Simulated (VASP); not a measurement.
# LuSb (NiAs type) (P6_3/mmc) in VASP: further runs

LuSb (NiAs type) is run at these levels: LDA; tasks: single point.

Program: VASP 6.6.1. These are calculated values, not measurements. Logs are shortened: lines on timing, memory, paths and dates and some standing lists are left out, and cuts for length are marked.

## Step 1: The cell of the first run

It takes space group P6_3/mmc (No. 194, hexagonal). The conventional cell has a = 3.027 Å, b = 3.027 Å, c = 8.813 Å, α = 90.00°, β = 90.00°, γ = 120.00°. Within 3.7 Å of Lu (site symmetry -3m) lie 6 Sb at 2.81 Å and 6 Lu at 3.03 Å. Within 3.7 Å of Sb (site symmetry -6m2) lie 6 Lu at 2.81 Å and 6 Sb at 3.03 Å.

## Step 2: Single point, LDA

The input, INCAR:

```
SYSTEM = LuSb
ALGO = Normal
EDIFF = 1E-7
ENCUT = 520
GGA = CA
ISIF = 2
ISMEAR = -1
LASPH = .TRUE.
LCHARG = .TRUE.
LELF = .TRUE.
LREAL = .FALSE.
LVHAR = .TRUE.
LWAVE = .FALSE.
NBANDS = 38
NELM = 60
PREC = Accurate
SIGMA = 0.1
```

The input, KPOINTS:

```
k-points
0
G
  9 9 5
  0 0 0
```

The input, POSCAR:

```
LuSb
1.0
    3.0270474779      0.0000000000      0.0000000000
   -1.5135237389      2.6215000143      0.0000000000
    0.0000000000      0.0000000000      8.8130863673
Lu Sb
2 2
Direct
    0.0000000000      0.0000000000      0.0000000000
    0.0000000000      0.0000000000      0.5000000000
    0.3333333333      0.6666666667      0.2500000000
    0.6666666667      0.3333333333      0.7500000000
```

Potentials or basis: VASP PAW PBE potentials, release 64 (Lu, Sb).

Launch:

```console
$ cat potpaw_PBE.64/Lu/POTCAR potpaw_PBE.64/Sb/POTCAR > POTCAR
$ mpirun -np 1 vasp_std > vasp.out
```

OUTCAR:

```text
SYSTEM = LuSb
   EDIFF = 1E-7
   ENCUT = 520
   GGA = CA
   ISIF = 2
   ISMEAR = -1
   LASPH = .TRUE.
   LREAL = .FALSE.
   NELM = 60
   PREC = Accurate

 ion  position               nearest neighbor table
   1  0.000  0.000  0.000-   3 2.81   4 2.81   3 2.81   4 2.81   4 2.81   3 2.81
   2  0.000  0.000  0.500-   3 2.81   4 2.81   3 2.81   4 2.81   4 2.81   3 2.81
   3  0.333  0.667  0.250-   1 2.81   2 2.81   1 2.81   2 2.81   1 2.81   2 2.81
   4  0.667  0.333  0.750-   1 2.81   2 2.81   1 2.81   2 2.81   1 2.81   2 2.81

  LATTYP: Found a hexagonal cell.
 ALAT       =     3.0270474779
 C/A-ratio  =     2.9114463621

  Lattice vectors:

 A1 = (   3.0270474779,   0.0000000000,   0.0000000000)
 A2 = (  -1.5135237389,   2.6215000143,   0.0000000000)
 A3 = (   0.0000000000,   0.0000000000,   8.8130863673)

Analysis of symmetry for initial positions (statically):
=====================================================================
 Subroutine PRICEL returns:
 Original cell was already a primitive cell.

 Routine SETGRP: Setting up the symmetry group for a
 hexagonal supercell.

 Subroutine GETGRP returns: Found 24 space group operations
 (whereof 12 operations were pure point group operations)
 out of a pool of 24 trial point group operations.

The static configuration has the point symmetry D_3d.
 The point group associated with its full space group is D_6h.

Analysis of symmetry for dynamics (positions and initial velocities):
=====================================================================
 Subroutine PRICEL returns:
 Original cell was already a primitive cell.

 Routine SETGRP: Setting up the symmetry group for a
 hexagonal supercell.

 Subroutine GETGRP returns: Found 24 space group operations
 (whereof 12 operations were pure point group operations)
 out of a pool of 24 trial point group operations.

The dynamic configuration has the point symmetry D_3d.
 The point group associated with its full space group is D_6h.

 Subroutine INISYM returns: Found 24 space group operations
 (whereof 12 operations are pure point group operations),
 and found     1 'primitive' translations

----------------------------------------------------------------------------------------

                                     Primitive cell

  volume of cell :      69.9354

  direct lattice vectors                    reciprocal lattice vectors
     3.027047478  0.000000000  0.000000000     0.330354911  0.190730497  0.000000000
    -1.513523739  2.621500014  0.000000000     0.000000000  0.381460994  0.000000000
     0.000000000  0.000000000  8.813086367     0.000000000  0.000000000  0.113467627

  length of vectors
     3.027047478  3.027047478  8.813086367     0.381460994  0.381460994  0.113467627

  position of ions in fractional coordinates (direct lattice)
     0.000000000  0.000000000  0.000000000
     0.000000000  0.000000000  0.500000000
     0.333333333  0.666666667  0.250000000
     0.666666667  0.333333333  0.750000000

  ion indices of the primitive-cell ions
   primitive index   ion index
                 1           1
                 2           2
                 3           3
                 4           4

----------------------------------------------------------------------------------------

 KPOINTS: k-points

Automatic generation of k-mesh.
 Grid dimensions read from file:
 generate k-points for:    9    9    5

 Generating k-lattice:

  Cartesian coordinates                     Fractional coordinates (reciprocal lattice)
     0.036706101  0.021192277  0.000000000     0.111111111  0.000000000  0.000000000
     0.000000000  0.042384555  0.000000000     0.000000000  0.111111111  0.000000000
     0.000000000  0.000000000  0.022693525     0.000000000  0.000000000  0.200000000

  Length of vectors
     0.042384555  0.042384555  0.022693525

  Shift w.r.t. Gamma in fractional coordinates (k-lattice)
     0.000000000  0.000000000  0.000000000

 Subroutine IBZKPT returns following result:
 ===========================================

 Found     36 irreducible k-points:

 Following reciprocal coordinates:
            Coordinates               Weight
  0.000000  0.000000  0.000000      1.000000
  0.111111 -0.000000  0.000000      6.000000
  0.222222  0.000000  0.000000      6.000000
  0.333333 -0.000000  0.000000      6.000000
  0.444444  0.000000  0.000000      6.000000
  0.111111  0.111111  0.000000      6.000000
[... 16 lines left out ...]
  0.333333  0.222222  0.200000     24.000000
  0.333333  0.333333  0.200000      4.000000
 [... further k-points ...]
   k-points           NKPTS =     36   k-points in BZ     NKDIM =     36   number of bands    NBANDS=     38
   number of dos      NEDOS =    301   number of ions     NIONS =      4
   total plane-waves  NPLWV =  40320
   dimension x,y,z NGX =    24 NGY =   24 NGZ =   70
   dimension x,y,z NGXF=    48 NGYF=   48 NGZF=  140
   ions per type =               2   2
   NGX,Y,Z   is equivalent  to a cutoff of  13.18, 13.18, 13.20 a.u.
   NGXF,Y,Z  is equivalent  to a cutoff of  26.36, 26.36, 26.41 a.u.
 SYSTEM =  LuSb
   PREC   = accura    normal or accurate (medium, high low for compatibility)
   ISTART =      0    job   : 0-new  1-cont  2-samecut
   ICHARG =      2    charge: 1-file 2-atom 10-const
   ISPIN  =      1    spin polarized calculation?
   LNONCOLLINEAR =      F non collinear calculations
   LSORBIT =      F    spin-orbit coupling
   LASPH  =      T    aspherical Exc in radial PAW
   ENCUT  =  520.0 eV  38.22 Ry    6.18 a.u.   5.63  5.63 16.39*2*pi/ulx,y,z
   NELM   =     60;   NELMIN=  2; NELMDL= -5     # of ELM steps
   EDIFF  = 0.1E-06   stopping-criterion for ELM
   LREAL  =      F    real-space projection
   EDIFFG = 0.1E-05   stopping-criterion for IOM
   NSW    =      0    number of steps for IOM
   IBRION =     -1    ionic relax: 0-MD 1-quasi-New 2-CG
   NFREE  =      0    steps in history (QN), initial steepest desc. (CG)
   ISIF   =      2    stress and relaxation
   ISYM   =      2    0-nonsym 1-usesym 2-fastsym
   POTIM  = 0.5000    time-step for ionic-motion
   TEBEG  =    0.0;   TEEND  =   0.0 temperature during run
   PSTRESS=    0.0 pullay stress
   NELECT =      60.0000    total number of electrons
   NUPDOWN=      -1.0000    fix difference up-down
   EMIN   =  10.00;   EMAX   =-10.00  energy-range for DOS
   EFERMI =   0.00;   METHOD = LEGACY
   ISMEAR =    -1;   SIGMA  =   0.10  broadening in eV -4-tet -1-fermi 0-gaus
   EFERMI_NEDOS =   21; number of points for ismear=-14 and -15
   IALGO  =     38    algorithm
   IMIX   =      4    mixing-type and parameters
     AMIX     =   0.40;   BMIX     =  1.00
     AMIX_MAG =   1.60;   BMIX_MAG =  1.00
  volume/ion in A,a.u.               =      17.48       117.99
  Fermi-wavevector in a.u.,A,eV,Ry     =   1.555582  2.939623 32.923853  2.419835
  Thomas-Fermi vector in A             =   2.659502
   LORBIT       =      0    0 simple, 1 ext, 2 COOP (PROOUT), +10 PAW based schemes
   GGA     = CA    functional components
   LHFCALC =     F    Hartree Fock is set to
   AEXX    =    0.0000 exact exchange contribution
   IVDW    =     0    specifies the selected vdW correction
   LEPSILON=     F    determine dielectric tensor
   LRPA    =     F    only Hartree local field effects (RPA)
 non-spin polarized calculation
  energy-cutoff  :      520.00
  volume of cell :       69.94
 maximum number of plane-waves:      1905
 NGX is ok and might be reduce to    24
   NGX = 11   NGY = 11   NGZ = 33

 number of electron      60.0000028 magnetization

 Free energy of the ion-electron system (eV)
  ---------------------------------------------------
  ext. energy  EPLUGINS =         0.00000000
  ---------------------------------------------------
  free energy    TOTEN  =       -19.55963685 eV

  energy without entropy =      -19.49712948  energy(sigma->0) =      -19.52838317

 E-fermi :   9.4592     XC(G=0): -13.0732

 val. band max:        9.4585636705   @ k =   0.2222   0.0000   0.4000
 cond. band min:       9.4826497049   @ k =   0.4444   0.1111   0.4000
 fundamental gap:      0.0240860344
 Fermi energy:         9.4591586358

 k-point     1 :       0.0000    0.0000    0.0000
  band No.  band energies     occupation
      1     -45.7224      2.00000
      2     -45.7218      2.00000
      3     -17.2079      2.00000
      4     -17.0828      2.00000
      5     -16.0148      2.00000
      6     -16.0148      2.00000
[... 30 lines left out ...]
     37      15.9469      0.00000
     38      15.9469      0.00000

 k-point     2 :       0.1111   -0.0000    0.0000
  band No.  band energies     occupation
      1     -45.7086      2.00000
      2     -45.7079      2.00000
      3     -17.1665      2.00000
      4     -17.0476      2.00000
      5     -16.1975      2.00000
      6     -16.1918      2.00000
[... 30 lines left out ...]
     37      14.7573      0.00000
     38      16.1116      0.00000

 k-point     3 :       0.2222    0.0000    0.0000
  band No.  band energies     occupation
      1     -45.6733      2.00000
      2     -45.6725      2.00000
      3     -17.0607      2.00000
      4     -16.9578      2.00000
      5     -16.6350      2.00000
      6     -16.6246      2.00000
[... 30 lines left out ...]
     37      14.4480      0.00000
     38      14.9697      0.00000

 k-point     4 :       0.3333   -0.0000    0.0000
  band No.  band energies     occupation
      1     -45.6330      2.00000
      2     -45.6321      2.00000
      3     -17.0964      2.00000
      4     -17.0836      2.00000
      5     -16.9376      2.00000
      6     -16.8528      2.00000
[... 30 lines left out ...]
     37      14.2020      0.00000
     38      15.9540      0.00000
[... 703 lines left out ...]
      4     -17.1008      2.00000
      5     -16.8771      2.00000
      6     -16.8155      2.00000
[... 30 lines left out ...]
     37      15.1699      0.00000
     38      15.7717      0.00000

 k-point    23 :       0.3333    0.2222    0.2000
  band No.  band energies     occupation
      1     -45.5948      2.00000
      2     -45.5938      2.00000
      3     -17.2091      2.00000
      4     -17.1975      2.00000
      5     -16.8160      2.00000
      6     -16.7619      2.00000
[... 30 lines left out ...]
     37      15.2049      0.00000
     38      15.7224      0.00000

 k-point    24 :       0.3333    0.3333    0.2000
  band No.  band energies     occupation
      1     -45.5877      2.00000
      2     -45.5868      2.00000
      3     -17.0038      2.00000
      4     -17.0038      2.00000
      5     -16.9918      2.00000
      6     -16.9918      2.00000
[... 30 lines left out ...]
     37      14.4104      0.00000
     38      16.2065      0.00000

 [... further k-points ...]
[... 5 lines left out ...]
  --------------------------------------------------------------------------------------
  -------------------------------------------------------------------------------------
  Total       20.4210076     20.4210076     20.5473765      0.0000000      0.0000000     -0.0000000
  in kB      467.8327565    467.8327565    470.7277907      0.0000000      0.0000000     -0.0000000
  external PRESSURE =     468.7977679 kB  Pullay stress =       0.0000000 kB

 VOLUME and BASIS-vectors are now :
 -----------------------------------------------------------------------------
  energy-cutoff  :      520.00
  volume of cell :       69.94
      direct lattice vectors                 reciprocal lattice vectors
     3.027047478  0.000000000  0.000000000     0.330354911  0.190730497  0.000000000
    -1.513523739  2.621500014  0.000000000     0.000000000  0.381460994  0.000000000
     0.000000000  0.000000000  8.813086367     0.000000000  0.000000000  0.113467627

 POSITION                                       TOTAL-FORCE (eV/Angst)
 -----------------------------------------------------------------------------------
      0.00000      0.00000      0.00000        -0.000000      0.000000      0.000000
      0.00000      0.00000      4.40654        -0.000000      0.000000      0.000000
     -0.00000      1.74767      2.20327        -0.000000      0.000000     -0.000000
      1.51352      0.87383      6.60981         0.000000     -0.000000      0.000000
 -----------------------------------------------------------------------------------
    total drift:                               -0.000000      0.000000      0.000000

  FREE ENERGIE OF THE ION-ELECTRON SYSTEM (eV)
  ---------------------------------------------------
  free  energy   TOTEN  =       -19.5596368528 eV

  energy  without entropy=      -19.4971294792  energy(sigma->0) =      -19.52838317
```

Wall time 88 s (1 thread of Intel Xeon Platinum 8488C (Sapphire Rapids), shared host); peak memory 0.21 GiB.

What came out:

```yaml
Free_energy: -19.5596 eV
Pressure: 46.9 GPa
Band_gap_on_the_k_mesh: zero (bands 30 and 31 overlap by 3.07 eV)
```

Caveat: the PAW data sets were made with another functional, which shifts forces and pressure a little; spin-orbit coupling is left out, which moves the levels of the heavy elements.

(Part 1 of 2 ends here.)
